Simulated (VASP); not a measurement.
# MnCo (Pm-3m) in VASP: single point with r2SCAN

Aim: the single point of MnCo with r2SCAN.

Everything below comes from runs of VASP 6.6.1. Logs are shortened: lines on timing, memory, paths and dates and some standing lists are left out, and cuts for length are marked.

### Step 1. The cell of the first run

It takes space group Pm-3m (No. 221, cubic). The conventional cell has a = 3.003 Å, b = 3.003 Å, c = 3.003 Å, α = 90.00°, β = 90.00°, γ = 90.00°. Co (site symmetry m-3m) has 8 Mn at 2.60 Å and 6 Co at 3.00 Å within 3.4 Å. Within 3.4 Å of Mn (site symmetry m-3m) lie 8 Co at 2.60 Å and 6 Mn at 3.00 Å.

### Step 2. Single point, r2SCAN

File POSCAR:

```
MnCo
1.0
    3.0031140000      0.0000000000      0.0000000000
    0.0000000000      3.0031140000      0.0000000000
    0.0000000000      0.0000000000      3.0031140000
Co Mn
1 1
Direct
    0.5000000000      0.5000000000      0.5000000000
    0.0000000000      0.0000000000      0.0000000000
```

File INCAR.step1:

```
SYSTEM = MnCo
ALGO     = Normal         ! electronic algorithm
EDIFF    = 1E-5           ! SCF threshold, eV
ENCUT    = 660            ! plane-wave cutoff, eV
GGA      = PE             ! functional
GGA_COMPAT= .FALSE.      
ISMEAR   = -1             ! smearing method
LASPH    = .TRUE.         ! aspherical terms in the spheres
LCHARG   = .FALSE.        ! write CHGCAR
LREAL    = .FALSE.        ! projectors in reciprocal space
LWAVE    = .TRUE.         ! write WAVECAR
NBANDS   = 18             ! bands
NELM     = 120            ! most SCF steps
PREC     = Accurate       ! precision mode
SIGMA    = 0.1            ! smearing width, eV
```

File INCAR.step2:

```
SYSTEM = MnCo
ALGO     = Normal         ! electronic algorithm
EDIFF    = 1E-6           ! SCF threshold, eV
ENCUT    = 660            ! plane-wave cutoff, eV
GGA_COMPAT= .FALSE.      
ISIF     = 2              ! what is computed and relaxed
ISMEAR   = -1             ! smearing method
ISTART   = 1            
LASPH    = .TRUE.         ! aspherical terms in the spheres
LCHARG   = .TRUE.         ! write CHGCAR
LELF     = .TRUE.         ! ELF
LMIXTAU  = .TRUE.       
LREAL    = .FALSE.        ! projectors in reciprocal space
LVHAR    = .TRUE.       
LWAVE    = .FALSE.        ! write WAVECAR
METAGGA  = R2SCAN         ! meta-GGA
NBANDS   = 18             ! bands
NELM     = 120            ! most SCF steps
PREC     = Accurate       ! precision mode
SIGMA    = 0.1            ! smearing width, eV
```

File KPOINTS:

```
k-points
0
G
  11 11 11
  0 0 0
```

Potentials or basis: VASP PAW PBE potentials, release 64 (Co, Mn_pv).

Run with:

```
$ cat potpaw_PBE.64/Co/POTCAR potpaw_PBE.64/Mn_pv/POTCAR > POTCAR
$ cp INCAR.step1 INCAR
$ mpirun -np 1 vasp_std > vasp.out
$ cp INCAR.step2 INCAR
$ mpirun -np 1 vasp_std > vasp.out
```

OUTCAR:

```text
SYSTEM = MnCo
   EDIFF = 1E-6
   ENCUT = 660
   ISIF = 2
   ISMEAR = -1
   ISTART = 1
   LASPH = .TRUE.
   LREAL = .FALSE.
   METAGGA = R2SCAN
   NELM = 120
   PREC = Accurate

 ion  position               nearest neighbor table
   1  0.500  0.500  0.500-   2 2.60   2 2.60   2 2.60   2 2.60   2 2.60   2 2.60   2 2.60   2 2.60

   2  0.000  0.000  0.000-   1 2.60   1 2.60   1 2.60   1 2.60   1 2.60   1 2.60   1 2.60   1 2.60

  LATTYP: Found a simple cubic cell.
 ALAT       =     3.0031140000

  Lattice vectors:

 A1 = (   3.0031140000,   0.0000000000,   0.0000000000)
 A2 = (   0.0000000000,   3.0031140000,   0.0000000000)
 A3 = (   0.0000000000,   0.0000000000,   3.0031140000)

Analysis of symmetry for initial positions (statically):
=====================================================================
 Subroutine PRICEL returns:
 Original cell was already a primitive cell.

 Routine SETGRP: Setting up the symmetry group for a
 simple cubic supercell.

 Subroutine GETGRP returns: Found 48 space group operations
 (whereof 48 operations were pure point group operations)
 out of a pool of 48 trial point group operations.

The static configuration has the point symmetry O_h .

Analysis of symmetry for dynamics (positions and initial velocities):
=====================================================================
 Subroutine PRICEL returns:
 Original cell was already a primitive cell.

 Routine SETGRP: Setting up the symmetry group for a
 simple cubic supercell.

 Subroutine GETGRP returns: Found 48 space group operations
 (whereof 48 operations were pure point group operations)
 out of a pool of 48 trial point group operations.

The dynamic configuration has the point symmetry O_h .

 Subroutine INISYM returns: Found 48 space group operations
 (whereof 48 operations are pure point group operations),
 and found     1 'primitive' translations

----------------------------------------------------------------------------------------

                                     Primitive cell

  volume of cell :      27.0842

  direct lattice vectors                    reciprocal lattice vectors
     3.003114000  0.000000000  0.000000000     0.332987692  0.000000000  0.000000000
     0.000000000  3.003114000  0.000000000     0.000000000  0.332987692  0.000000000
     0.000000000  0.000000000  3.003114000     0.000000000  0.000000000  0.332987692

  length of vectors
     3.003114000  3.003114000  3.003114000     0.332987692  0.332987692  0.332987692

  position of ions in fractional coordinates (direct lattice)
     0.500000000  0.500000000  0.500000000
     0.000000000  0.000000000  0.000000000

  ion indices of the primitive-cell ions
   primitive index   ion index
                 1           1
                 2           2

----------------------------------------------------------------------------------------

 KPOINTS: k-points

Automatic generation of k-mesh.
 Grid dimensions read from file:
 generate k-points for:   11   11   11

 Generating k-lattice:

  Cartesian coordinates                     Fractional coordinates (reciprocal lattice)
     0.030271608  0.000000000  0.000000000     0.090909091  0.000000000  0.000000000
     0.000000000  0.030271608  0.000000000     0.000000000  0.090909091  0.000000000
     0.000000000  0.000000000  0.030271608     0.000000000  0.000000000  0.090909091

  Length of vectors
     0.030271608  0.030271608  0.030271608

  Shift w.r.t. Gamma in fractional coordinates (k-lattice)
     0.000000000  0.000000000  0.000000000

 Subroutine IBZKPT returns following result:
 ===========================================

 Found     56 irreducible k-points:

 Following reciprocal coordinates:
            Coordinates               Weight
  0.000000  0.000000  0.000000      1.000000
  0.090909  0.000000  0.000000      6.000000
  0.181818  0.000000  0.000000      6.000000
  0.272727  0.000000  0.000000      6.000000
  0.363636  0.000000  0.000000      6.000000
  0.454545  0.000000  0.000000      6.000000
[... 16 lines left out ...]
  0.181818  0.090909  0.090909     24.000000
  0.272727  0.090909  0.090909     24.000000
 [... further k-points ...]
   k-points           NKPTS =     56   k-points in BZ     NKDIM =     56   number of bands    NBANDS=     18
   number of dos      NEDOS =    301   number of ions     NIONS =      2
   total plane-waves  NPLWV =  21952
   dimension x,y,z NGX =    28 NGY =   28 NGZ =   28
   dimension x,y,z NGXF=    56 NGYF=   56 NGZF=   56
   ions per type =               1   1
   NGX,Y,Z   is equivalent  to a cutoff of  15.50, 15.50, 15.50 a.u.
   NGXF,Y,Z  is equivalent  to a cutoff of  31.00, 31.00, 31.00 a.u.
 SYSTEM =  MnCo
   PREC   = accura    normal or accurate (medium, high low for compatibility)
   ISTART =      1    job   : 0-new  1-cont  2-samecut
   ICHARG =      0    charge: 1-file 2-atom 10-const
   ISPIN  =      1    spin polarized calculation?
   LNONCOLLINEAR =      F non collinear calculations
   LSORBIT =      F    spin-orbit coupling
   LASPH  =      T    aspherical Exc in radial PAW
   ENCUT  =  660.0 eV  48.51 Ry    6.96 a.u.   6.29  6.29  6.29*2*pi/ulx,y,z
   NELM   =    120;   NELMIN=  2; NELMDL=  0     # of ELM steps
   EDIFF  = 0.1E-05   stopping-criterion for ELM
   LREAL  =      F    real-space projection
   EDIFFG = 0.1E-04   stopping-criterion for IOM
   NSW    =      0    number of steps for IOM
   IBRION =     -1    ionic relax: 0-MD 1-quasi-New 2-CG
   NFREE  =      0    steps in history (QN), initial steepest desc. (CG)
   ISIF   =      2    stress and relaxation
   ISYM   =      2    0-nonsym 1-usesym 2-fastsym
   POTIM  = 0.5000    time-step for ionic-motion
   TEBEG  =    0.0;   TEEND  =   0.0 temperature during run
   PSTRESS=    0.0 pullay stress
   NELECT =      22.0000    total number of electrons
   NUPDOWN=      -1.0000    fix difference up-down
   EMIN   =  10.00;   EMAX   =-10.00  energy-range for DOS
   EFERMI =   0.00;   METHOD = LEGACY
   ISMEAR =    -1;   SIGMA  =   0.10  broadening in eV -4-tet -1-fermi 0-gaus
   EFERMI_NEDOS =   21; number of points for ismear=-14 and -15
   IALGO  =     38    algorithm
   IMIX   =      4    mixing-type and parameters
     AMIX     =   0.40;   BMIX     =  1.00
     AMIX_MAG =   1.60;   BMIX_MAG =  1.00
  volume/ion in A,a.u.               =      13.54        91.39
  Fermi-wavevector in a.u.,A,eV,Ry     =   1.527486  2.886530 31.745297  2.333213
  Thomas-Fermi vector in A             =   2.635376
   LORBIT       =      0    0 simple, 1 ext, 2 COOP (PROOUT), +10 PAW based schemes
   METAGGA = R2SCAN    functional components
   LHFCALC =     F    Hartree Fock is set to
   AEXX    =    0.0000 exact exchange contribution
   IVDW    =     0    specifies the selected vdW correction
   LEPSILON=     F    determine dielectric tensor
   LRPA    =     F    only Hartree local field effects (RPA)
 non-spin polarized calculation
  energy-cutoff  :      660.00
  volume of cell :       27.08
 maximum number of plane-waves:      1055
 NGX is ok and might be reduce to    28
   NGX = 13   NGY = 13   NGZ = 13

 number of electron      21.9999996 magnetization

 Free energy of the ion-electron system (eV)
  ---------------------------------------------------
  ext. energy  EPLUGINS =         0.00000000
  ---------------------------------------------------
  free energy    TOTEN  =       -25.55513463 eV

  energy without entropy =      -25.31734906  energy(sigma->0) =      -25.43624184

 E-fermi :   7.3642     XC(G=0): -13.5276

 val. band max:        7.3622025969   @ k =   0.0909   0.0909   0.0000
 cond. band min:       7.3703754906   @ k =   0.1818   0.1818   0.1818
 fundamental gap:      0.0081728937
 Fermi energy:         7.3642384133

 k-point     1 :       0.0000    0.0000    0.0000
  band No.  band energies     occupation
      1     -42.4150      2.00000
      2     -42.4150      2.00000
      3     -42.4150      2.00000
      4      -0.5578      2.00000
      5       4.0579      2.00000
      6       4.0579      2.00000
[... 10 lines left out ...]
     17      16.5281      0.00000
     18      22.0062      0.00000

 k-point     2 :       0.0909    0.0000    0.0000
  band No.  band energies     occupation
      1     -42.4197      2.00000
      2     -42.4147      2.00000
      3     -42.4147      2.00000
      4      -0.4004      2.00000
      5       4.1076      2.00000
      6       4.1236      2.00000
[... 10 lines left out ...]
     17      16.8242      0.00000
     18      22.0509      0.00000

 k-point     3 :       0.1818    0.0000    0.0000
  band No.  band energies     occupation
      1     -42.4321      2.00000
      2     -42.4138      2.00000
      3     -42.4138      2.00000
      4       0.0629      2.00000
      5       4.2280      2.00000
      6       4.3157      2.00000
[... 10 lines left out ...]
     17      17.6530      0.00000
     18      22.1893      0.00000

 k-point     4 :       0.2727    0.0000    0.0000
  band No.  band energies     occupation
      1     -42.4483      2.00000
      2     -42.4126      2.00000
      3     -42.4126      2.00000
      4       0.8035      2.00000
      5       4.3266      2.00000
      6       4.6183      2.00000
[... 10 lines left out ...]
     17      18.8918      0.00000
     18      22.4324      0.00000

 k-point     5 :       0.3636    0.0000    0.0000
  band No.  band energies     occupation
      1     -42.4632      2.00000
      2     -42.4116      2.00000
      3     -42.4116      2.00000
      4       1.7607      2.00000
      5       4.2305      2.00000
      6       5.0011      2.00000
[... 10 lines left out ...]
     17      20.4296      0.00000
     18      22.7893      0.00000

 k-point     6 :       0.4545    0.0000    0.0000
  band No.  band energies     occupation
      1     -42.4720      2.00000
      2     -42.4109      2.00000
      3     -42.4109      2.00000
      4       2.8091      2.00000
      5       3.7312      2.00000
      6       5.3885      2.00000
[... 307 lines left out ...]
 k-point    21 :       0.4545    0.4545    0.0000
  band No.  band energies     occupation
      1     -42.4653      2.00000
      2     -42.4652      2.00000
      3     -42.4061      2.00000
      4       3.5028      2.00000
      5       3.7432      2.00000
      6       5.1113      2.00000
[... 10 lines left out ...]
     17      14.5786      0.00000
     18      24.6627      0.00000

 k-point    22 :       0.0909    0.0909    0.0909
  band No.  band energies     occupation
      1     -42.4194      2.00000
      2     -42.4188      2.00000
      3     -42.4188      2.00000
      4      -0.0906      2.00000
      5       4.2286      2.00000
      6       4.2286      2.00000
[... 10 lines left out ...]
     17      16.3739      0.00000
     18      23.4219      0.00000

 k-point    23 :       0.1818    0.0909    0.0909
  band No.  band energies     occupation
      1     -42.4313      2.00000
      2     -42.4182      2.00000
      3     -42.4179      2.00000
      4       0.3622      2.00000
      5       4.3569      2.00000
      6       4.4004      2.00000
[... 10 lines left out ...]
     17      16.9317      0.00000
     18      23.6619      0.00000

 k-point    24 :       0.2727    0.0909    0.0909
  band No.  band energies     occupation
      1     -42.4474      2.00000
      2     -42.4169      2.00000
      3     -42.4167      2.00000
      4       1.0819      2.00000
      5       4.4582      2.00000
      6       4.6666      2.00000
[... 10 lines left out ...]
     17      17.9399      0.00000
     18      24.0567      0.00000

 [... further k-points ...]

------------------------ aborting loop because EDIFF is reached ----------------------------------------

  FORCE on cell =-STRESS in cart. coord.  units (eV):
  Direction    XX          YY          ZZ          XY          YZ          ZX
  --------------------------------------------------------------------------------------
  -------------------------------------------------------------------------------------
  Total       -6.7564556     -6.7564556     -6.7564556      0.0000000      0.0000000     -0.0000000
  in kB     -399.6815090   -399.6815090   -399.6815090      0.0000000      0.0000000     -0.0000000
  external PRESSURE =    -399.6815090 kB  Pullay stress =       0.0000000 kB

 VOLUME and BASIS-vectors are now :
 -----------------------------------------------------------------------------
  energy-cutoff  :      660.00
  volume of cell :       27.08
      direct lattice vectors                 reciprocal lattice vectors
     3.003114000  0.000000000  0.000000000     0.332987692  0.000000000  0.000000000
     0.000000000  3.003114000  0.000000000     0.000000000  0.332987692  0.000000000
     0.000000000  0.000000000  3.003114000     0.000000000  0.000000000  0.332987692

 POSITION                                       TOTAL-FORCE (eV/Angst)
 -----------------------------------------------------------------------------------
      1.50156      1.50156      1.50156         0.000000      0.000000      0.000000
      0.00000      0.00000      0.00000         0.000000      0.000000      0.000000
 -----------------------------------------------------------------------------------
    total drift:                                0.000000      0.000000      0.000000

  FREE ENERGIE OF THE ION-ELECTRON SYSTEM (eV)
  ---------------------------------------------------
  free  energy   TOTEN  =       -25.5551346327 eV

  energy  without entropy=      -25.3173490562  energy(sigma->0) =      -25.43624184
```

It took 3 min on 1 thread of Intel Xeon 8481C, shared host; peak memory 0.19 GiB.

What came out:

```yaml
Free_energy: -25.5551 eV
Pressure: -40.0 GPa
Band_gap_on_the_k_mesh: zero (bands 11 and 12 overlap by 0.88 eV)
```

Caveat: the cell stands under tension; the PAW data sets were made with another functional, which shifts forces and pressure a little; the run has no spin polarisation. Spin polarisation is off, so any magnetic state and its effect on volume and gap are missing.
